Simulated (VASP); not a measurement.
A convergence study with VASP on Be (hcp): one setting is varied, all else stays as given below, so the limit is that of these other settings.

```
Be
1.0
    1.14500    -1.98320     0.00000
    1.14500     1.98320     0.00000
    0.00000     0.00000     3.58000
Be
2
Direct
  0.33333   0.66667   0.25000
  0.66667   0.33333   0.75000
```

Calculation: PBE GGA, VASP's PBE PAW potentials (set 64) (plane waves; VASP). The tightest run used: 550 eV cut-off, 24×24×13 Monkhorst-Pack mesh, first-order Methfessel-Paxton smearing of 0.10 eV, potentials Be.

### Question
The settings run are 1×1×1 mesh; 2×2×1 mesh; 3×3×2 mesh; 4×4×2 mesh; 5×5×3 mesh; 6×6×3 mesh; 7×7×4 mesh; 8×8×4 mesh; 9×9×5 mesh; 10×10×6 mesh; 11×11×6 mesh; 12×12×7 mesh; 13×13×7 mesh; 14×14×8 mesh; 15×15×8 mesh; 16×16×9 mesh; 17×17×9 mesh; 18×18×10 mesh; 19×19×10 mesh; 20×20×11 mesh; 21×21×12 mesh; 22×22×12 mesh; 23×23×13 mesh; 24×24×13 mesh. From which on does the energy per atom stay within 0.0038 eV/atom of the tightest run?

### Answer
From 13×13×7 mesh on: it is off by 0.0018 there and by no more than 0.0025 in any finer run, while 12×12×7 mesh is off by 0.0042.
| setting | E (eV/atom) | pressure (GPa) | irreducible k-points | difference judged (eV/atom) |
|---|---|---|---|---|
| 1×1×1 mesh | -9.2584 | -64.27 | 1 | 5.4932 |
| 2×2×1 mesh | -2.0564 | 16.06 | 2 | 1.7088 |
| 3×3×2 mesh | -3.5634 | -0.55 | 3 | 0.2018 |
| 4×4×2 mesh | -3.9068 | -4.46 | 6 | 0.1416 |
| 5×5×3 mesh | -3.7518 | -3.00 | 10 | 0.0135 |
| 6×6×3 mesh | -3.6991 | -2.57 | 24 | 0.0661 |
| 7×7×4 mesh | -3.7516 | -2.88 | 16 | 0.0136 |
| 8×8×4 mesh | -3.7679 | -3.02 | 40 | 0.0027 |
| 9×9×5 mesh | -3.7705 | -3.11 | 36 | 0.0053 |
| 10×10×6 mesh | -3.7690 | -3.02 | 90 | 0.0038 |
| 11×11×6 mesh | -3.7602 | -3.01 | 48 | 0.0050 |
| 12×12×7 mesh | -3.7610 | -2.99 | 168 | 0.0042 |
| 13×13×7 mesh | -3.7634 | -2.99 | 84 | 0.0018 |
| 14×14×8 mesh | -3.7655 | -3.04 | 224 | 0.0003 |
| 15×15×8 mesh | -3.7653 | -3.07 | 108 | 0.0001 |
| 16×16×9 mesh | -3.7629 | -3.05 | 360 | 0.0023 |
| 17×17×9 mesh | -3.7627 | -3.00 | 165 | 0.0025 |
| 18×18×10 mesh | -3.7655 | -3.03 | 450 | 0.0003 |
| 19×19×10 mesh | -3.7669 | -3.05 | 200 | 0.0017 |
| 20×20×11 mesh | -3.7647 | -3.05 | 660 | 0.0005 |
| 21×21×12 mesh | -3.7629 | -3.02 | 288 | 0.0023 |
| 22×22×12 mesh | -3.7648 | -3.02 | 792 | 0.0004 |
| 23×23×13 mesh | -3.7660 | -3.03 | 392 | 0.0008 |
| 24×24×13 mesh | -3.7652 | -3.03 | 1092 | 0.0000 |

Left out are rungs that failed or repeat a setting and relaxations that didn't move; long series are thinned to 24 rows.

The compound is Be in the hcp structure. The cell was not relaxed at this level.
